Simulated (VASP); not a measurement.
# IrS (P2_1) in VASP: single point with PBEsol

Aim: the single point of IrS with PBEsol.

All numbers are computed with VASP 6.6.1; they aren't measurements. Logs are shortened: lines on timing, memory, paths and dates and some standing lists are left out, and cuts for length are marked.

### 1 The cell of the first run

Symmetry: P2_1, No. 4, monoclinic system. The conventional cell has a = 3.538 Å, b = 5.454 Å, c = 3.538 Å, α = 90.00°, β = 120.00°, γ = 90.00°. Ir (site symmetry 1) has 6 S at 2.21 to 2.72 Å and 2 Ir at 2.80 Å within 2.9 Å. S (site symmetry 1) has 6 Ir at 2.21 to 2.72 Å within 2.9 Å.

### 2 Single point, PBEsol (atoms displaced along a vibrational mode)

INCAR

```
  ALGO = Normal
  EDIFF = 1E-6
  ENCUT = 520
  GGA = PS
  ISIF = 2
  ISMEAR = 1
  LASPH = T
  LCHARG = T
  LELF = T
  LREAL = F
  LVHAR = T
  LWAVE = F
  NBANDS = 23
  NELM = 60
  PREC = Accurate
  SIGMA = 0.2
```

KPOINTS

```
k-points
0
Gamma
  15 15 8
```

POSCAR

```
IrS
1.0
    3.5384215206      0.0000029109      0.0000000000
   -1.7692132812      3.0643614707      0.0000000000
    0.0000000000      0.0000000000      5.4541184343
Ir S
2 2
Direct
   -0.0721929722     -0.1014399323      0.0000000000
    0.0721929722      0.1014399323      0.5000000000
    0.3333333333      0.6666666667      0.2500000000
    0.6666666667      0.3333333333      0.7500000000
```

Potentials or basis: VASP PAW PBE potentials, release 64 (Ir, S).

Run with:

```bash
cat potpaw_PBE.64/Ir/POTCAR potpaw_PBE.64/S/POTCAR > POTCAR
mpirun -np 1 vasp_std > vasp.out
```

OUTCAR:

```text
EDIFF = 1E-6
   ENCUT = 520
   GGA = PS
   ISIF = 2
   ISMEAR = 1
   LASPH = T
   LREAL = F
   NELM = 60
   PREC = Accurate

 ion  position               nearest neighbor table
   1  0.928  0.899  0.000-   4 2.21   3 2.29   3 2.40   4 2.55   4 2.65   3 2.72   2 2.80   2 2.80

   2  0.072  0.101  0.500-   3 2.21   4 2.29   4 2.40   3 2.55   3 2.65   4 2.72   1 2.80   1 2.80

   3  0.333  0.667  0.250-   2 2.21   1 2.29   1 2.40   2 2.55   2 2.65   1 2.72
   4  0.667  0.333  0.750-   1 2.21   2 2.29   2 2.40   1 2.55   1 2.65   2 2.72

  LATTYP: Found a hexagonal cell.
 ALAT       =     3.5384215206
 C/A-ratio  =     1.5413987289

  Lattice vectors:

 A1 = (   3.5384215206,   0.0000029109,   0.0000000000)
 A2 = (  -1.7692132812,   3.0643614707,   0.0000000000)
 A3 = (   0.0000000000,   0.0000000000,   5.4541184343)

Analysis of symmetry for initial positions (statically):
=====================================================================
 Subroutine PRICEL returns:
 Original cell was already a primitive cell.

 Routine SETGRP: Setting up the symmetry group for a
 hexagonal supercell.

 Subroutine GETGRP returns: Found  2 space group operations
 (whereof  1 operations were pure point group operations)
 out of a pool of 24 trial point group operations.

The static configuration has the point symmetry C_1 .
 The point group associated with its full space group is C_2 .

Analysis of symmetry for dynamics (positions and initial velocities):
=====================================================================
 Subroutine PRICEL returns:
 Original cell was already a primitive cell.

 Routine SETGRP: Setting up the symmetry group for a
 hexagonal supercell.

 Subroutine GETGRP returns: Found  2 space group operations
 (whereof  1 operations were pure point group operations)
 out of a pool of 24 trial point group operations.

The dynamic configuration has the point symmetry C_1 .
 The point group associated with its full space group is C_2 .

 Subroutine INISYM returns: Found  2 space group operations
 (whereof  1 operations are pure point group operations),
 and found     1 'primitive' translations

----------------------------------------------------------------------------------------

                                     Primitive cell

  volume of cell :      59.1390

  direct lattice vectors                    reciprocal lattice vectors
     3.538421521  0.000002911  0.000000000     0.282611758  0.163166284  0.000000000
    -1.769213281  3.064361471  0.000000000    -0.000000268  0.326332104  0.000000000
     0.000000000  0.000000000  5.454118434     0.000000000  0.000000000  0.183347687

  length of vectors
     3.538421521  3.538421521  5.454118434     0.326332104  0.326332104  0.183347687

  position of ions in fractional coordinates (direct lattice)
     0.927807028  0.898560068  0.000000000
     0.072192972  0.101439932  0.500000000
     0.333333333  0.666666667  0.250000000
     0.666666667  0.333333333  0.750000000

  ion indices of the primitive-cell ions
   primitive index   ion index
                 1           1
                 2           2
                 3           3
                 4           4

----------------------------------------------------------------------------------------

 KPOINTS: k-points

Automatic generation of k-mesh.
 Grid dimensions read from file:
 generate k-points for:   15   15    8

 Generating k-lattice:

  Cartesian coordinates                     Fractional coordinates (reciprocal lattice)
     0.018840784  0.010877752  0.000000000     0.066666667  0.000000000  0.000000000
    -0.000000018  0.021755474  0.000000000     0.000000000  0.066666667  0.000000000
     0.000000000  0.000000000  0.022918461     0.000000000  0.000000000  0.125000000

  Length of vectors
     0.021755474  0.021755474  0.022918461

  Shift w.r.t. Gamma in fractional coordinates (k-lattice)
     0.000000000  0.000000000  0.000000000

 Subroutine IBZKPT returns following result:
 ===========================================

 Found    565 irreducible k-points:

 Following reciprocal coordinates:
            Coordinates               Weight
  0.000000  0.000000  0.000000      1.000000
  0.066667 -0.000000  0.000000      2.000000
  0.000000  0.066667  0.000000      2.000000
 -0.066667  0.066667  0.000000      2.000000
  0.133333  0.000000  0.000000      2.000000
  0.000000  0.133333  0.000000      2.000000
[... 16 lines left out ...]
  0.066667  0.066667  0.000000      2.000000
 -0.066667  0.133333  0.000000      2.000000
 [... further k-points ...]
   k-points           NKPTS =    565   k-points in BZ     NKDIM =    565   number of bands    NBANDS=     23
   number of dos      NEDOS =    301   number of ions     NIONS =      4
   total plane-waves  NPLWV =  32928
   dimension x,y,z NGX =    28 NGY =   28 NGZ =   42
   dimension x,y,z NGXF=    56 NGYF=   56 NGZF=   84
   ions per type =               2   2
   NGX,Y,Z   is equivalent  to a cutoff of  13.16, 13.16, 12.80 a.u.
   NGXF,Y,Z  is equivalent  to a cutoff of  26.31, 26.31, 25.60 a.u.
 SYSTEM =  unknown system
   PREC   = accura    normal or accurate (medium, high low for compatibility)
   ISTART =      0    job   : 0-new  1-cont  2-samecut
   ICHARG =      2    charge: 1-file 2-atom 10-const
   ISPIN  =      1    spin polarized calculation?
   LNONCOLLINEAR =      F non collinear calculations
   LSORBIT =      F    spin-orbit coupling
   LASPH  =      T    aspherical Exc in radial PAW
   ENCUT  =  520.0 eV  38.22 Ry    6.18 a.u.   6.58  6.58 10.14*2*pi/ulx,y,z
   NELM   =     60;   NELMIN=  2; NELMDL= -5     # of ELM steps
   EDIFF  = 0.1E-05   stopping-criterion for ELM
   LREAL  =      F    real-space projection
   EDIFFG = 0.1E-04   stopping-criterion for IOM
   NSW    =      0    number of steps for IOM
   IBRION =     -1    ionic relax: 0-MD 1-quasi-New 2-CG
   NFREE  =      0    steps in history (QN), initial steepest desc. (CG)
   ISIF   =      2    stress and relaxation
   ISYM   =      2    0-nonsym 1-usesym 2-fastsym
   POTIM  = 0.5000    time-step for ionic-motion
   TEBEG  =    0.0;   TEEND  =   0.0 temperature during run
   PSTRESS=    0.0 pullay stress
   NELECT =      30.0000    total number of electrons
   NUPDOWN=      -1.0000    fix difference up-down
   EMIN   =  10.00;   EMAX   =-10.00  energy-range for DOS
   EFERMI =   0.00;   METHOD = LEGACY
   ISMEAR =     1;   SIGMA  =   0.20  broadening in eV -4-tet -1-fermi 0-gaus
   EFERMI_NEDOS =   21; number of points for ismear=-14 and -15
   IALGO  =     38    algorithm
   IMIX   =      4    mixing-type and parameters
     AMIX     =   0.40;   BMIX     =  1.00
     AMIX_MAG =   1.60;   BMIX_MAG =  1.00
  volume/ion in A,a.u.               =      14.78        99.77
  Fermi-wavevector in a.u.,A,eV,Ry     =   1.305641  2.467304 23.193833  1.704699
  Thomas-Fermi vector in A             =   2.436497
   LORBIT       =      0    0 simple, 1 ext, 2 COOP (PROOUT), +10 PAW based schemes
   GGA     = PS    functional components
   LHFCALC =     F    Hartree Fock is set to
   AEXX    =    0.0000 exact exchange contribution
   IVDW    =     0    specifies the selected vdW correction
   LEPSILON=     F    determine dielectric tensor
   LRPA    =     F    only Hartree local field effects (RPA)
 non-spin polarized calculation
 Methfessel and Paxton  Order N= 1 SIGMA  =   0.20
  energy-cutoff  :      520.00
  volume of cell :       59.14
 maximum number of plane-waves:      1628
   NGX = 13   NGY = 13   NGZ = 21

 number of electron      29.9999999 magnetization

 Free energy of the ion-electron system (eV)
  ---------------------------------------------------
  ext. energy  EPLUGINS =         0.00000000
  ---------------------------------------------------
  free energy    TOTEN  =       -27.74483601 eV

  energy without entropy =      -27.74566873  energy(sigma->0) =      -27.74511358

 E-fermi :   9.6300     XC(G=0): -12.5097

 val. band max:        9.6281015851   @ k =  -0.1333   0.3333   0.3750
 cond. band min:       9.6349370834   @ k =   0.3333  -0.1333  -0.1250
 fundamental gap:      0.0068354984
 Fermi energy:         9.6300320977

 k-point     1 :       0.0000    0.0000    0.0000
  band No.  band energies     occupation
      1      -7.3661      2.00000
      2      -5.0226      2.00000
      3       0.2300      2.00000
      4       2.2163      2.00000
      5       2.3347      2.00000
      6       4.1954      2.00000
[... 15 lines left out ...]
     22      16.9325      0.00000
     23      20.1656      0.00000

 k-point     2 :       0.0667   -0.0000    0.0000
  band No.  band energies     occupation
      1      -7.3090      2.00000
      2      -5.0395      2.00000
      3       0.3085      2.00000
      4       2.2374      2.00000
      5       2.3601      2.00000
      6       4.0674      2.00000
[... 15 lines left out ...]
     22      17.0275      0.00000
     23      18.9717      0.00000

 k-point     3 :       0.0000    0.0667    0.0000
  band No.  band energies     occupation
      1      -7.3087      2.00000
      2      -5.0409      2.00000
      3       0.3088      2.00000
      4       2.2484      2.00000
      5       2.3463      2.00000
      6       4.0630      2.00000
[... 15 lines left out ...]
     22      16.8766      0.00000
     23      18.9282      0.00000

 k-point     4 :      -0.0667    0.0667    0.0000
  band No.  band energies     occupation
      1      -7.3093      2.00000
      2      -5.0385      2.00000
      3       0.3086      2.00000
      4       2.2388      2.00000
      5       2.3591      2.00000
      6       4.0435      2.00000
[... 15 lines left out ...]
     22      17.1196      0.00000
     23      18.9566      0.00000

 k-point     5 :       0.1333    0.0000    0.0000
  band No.  band energies     occupation
      1      -7.1416      2.00000
      2      -5.0862      2.00000
      3       0.5378      2.00000
      4       2.2896      2.00000
      5       2.4328      2.00000
      6       3.5453      2.00000
[... 15 lines left out ...]
     22      17.4301      0.00000
     23      17.6056      0.00000

 k-point     6 :       0.0000    0.1333    0.0000
  band No.  band energies     occupation
      1      -7.1402      2.00000
      2      -5.0915      2.00000
      3       0.5394      2.00000
      4       2.3366      2.00000
      5       2.3708      2.00000
      6       3.5419      2.00000
[... 15 lines left out ...]
     22      16.9478      0.00000
     23      17.5151      0.00000

 k-point     7 :      -0.1333    0.1333    0.0000
  band No.  band energies     occupation
      1      -7.1431      2.00000
      2      -5.0824      2.00000
      3       0.5382      2.00000
      4       2.2995      2.00000
      5       2.4277      2.00000
      6       3.5068      2.00000
[... 353 lines left out ...]
     22      16.7095      0.00000
     23      17.9696      0.00000

 k-point    21 :      -0.0000    0.4667    0.0000
  band No.  band energies     occupation
      1      -5.6857      2.00000
      2      -5.3158      2.00000
      3       0.0279      2.00000
      4       2.1067      2.00000
      5       2.1401      2.00000
      6       3.2164      2.00000
[... 15 lines left out ...]
     22      16.0186      0.00000
     23      17.9972      0.00000

 k-point    22 :      -0.4667    0.4667    0.0000
  band No.  band energies     occupation
      1      -5.7297      2.00000
      2      -5.2668      2.00000
      3       0.1254      2.00000
      4       2.2116      2.00000
      5       2.3485      2.00000
      6       3.0451      2.00000
[... 15 lines left out ...]
     22      16.9667      0.00000
     23      17.9951      0.00000

 k-point    23 :       0.0667    0.0667    0.0000
  band No.  band energies     occupation
      1      -7.1956      2.00000
      2      -5.0749      2.00000
      3       0.4632      2.00000
      4       2.2958      2.00000
      5       2.3778      2.00000
      6       3.7493      2.00000
[... 15 lines left out ...]
     22      16.8918      0.00000
     23      17.9469      0.00000

 k-point    24 :      -0.0667    0.1333    0.0000
  band No.  band energies     occupation
      1      -7.1967      2.00000
      2      -5.0721      2.00000
      3       0.4634      2.00000
      4       2.2970      2.00000
      5       2.3799      2.00000
      6       3.7199      2.00000
[... 15 lines left out ...]
     22      17.2276      0.00000
     23      17.9401      0.00000

 [... further k-points ...]

------------------------ aborting loop because EDIFF is reached ----------------------------------------

  FORCE on cell =-STRESS in cart. coord.  units (eV):
  Direction    XX          YY          ZZ          XY          YZ          ZX
  --------------------------------------------------------------------------------------
  -------------------------------------------------------------------------------------
  Total        0.9325407      5.9702295     -0.4551032      1.4209841      0.0000000      0.0000000
  in kB       25.2641130    161.7436650    -12.3295193     38.4968734      0.0000000      0.0000000
  external PRESSURE =      58.2260862 kB  Pullay stress =       0.0000000 kB

 VOLUME and BASIS-vectors are now :
 -----------------------------------------------------------------------------
  energy-cutoff  :      520.00
  volume of cell :       59.14
      direct lattice vectors                 reciprocal lattice vectors
     3.538421521  0.000002911  0.000000000     0.282611758  0.163166284  0.000000000
    -1.769213281  3.064361471  0.000000000    -0.000000268  0.326332104  0.000000000
     0.000000000  0.000000000  5.454118434     0.000000000  0.000000000  0.183347687

 POSITION                                       TOTAL-FORCE (eV/Angst)
 -----------------------------------------------------------------------------------
      1.69323      2.75352      0.00000         0.078551      0.817880      0.203696
      0.07598      0.31085      2.72706        -0.078551     -0.817880      0.203696
     -0.00000      2.04291      1.36353        -0.468980      0.971331     -0.203696
      1.76921      1.02146      4.09059         0.468980     -0.971331     -0.203696
 -----------------------------------------------------------------------------------
    total drift:                                0.000000     -0.000000     -0.000032

  FREE ENERGIE OF THE ION-ELECTRON SYSTEM (eV)
  ---------------------------------------------------
  free  energy   TOTEN  =       -27.7448360083 eV

  energy  without entropy=      -27.7456687300  energy(sigma->0) =      -27.74511358
```

Wall time 16 min (1 thread of Intel Xeon 8259CL, shared host); peak memory 0.71 GiB.

Results:

| Property | Result |
| --- | --- |
| Free energy | -27.7448 eV |
| Pressure | 5.8 GPa |
| Largest force | 1.098 eV/Å |
| Band gap on the k mesh | zero (bands 15 and 16 overlap by 1.66 eV) |

Forces in eV/Å, atoms in the order of the input:
```
Ir   0.079  0.818  0.204
Ir  -0.079 -0.818  0.204
S   -0.469  0.971 -0.204
S    0.469 -0.971 -0.204
```

Levels at points of the mesh, in eV from the Fermi level:
| k point | band 12 | band 13 | band 14 | band 15 | band 16 | band 17 | band 18 | band 19 |
| --- | --- | --- | --- | --- | --- | --- | --- | --- |
| (0.00, 0.00, 0.00) | -3.69 | -2.58 | -0.86 | -0.13 | 1.03 | 1.97 | 3.02 | 3.04 |
| (0.00, 0.00, 0.50) | -3.06 | -1.87 | -1.87 | 0.76 | 0.76 | 1.13 | 1.13 | 4.70 |

Caveat: the cell differs from its parent crystal (atoms displaced along a vibrational mode); the cell stands under pressure; the PAW data sets were made with another functional, which shifts forces and pressure a little; spin-orbit coupling is left out, which moves the levels of the heavy elements.
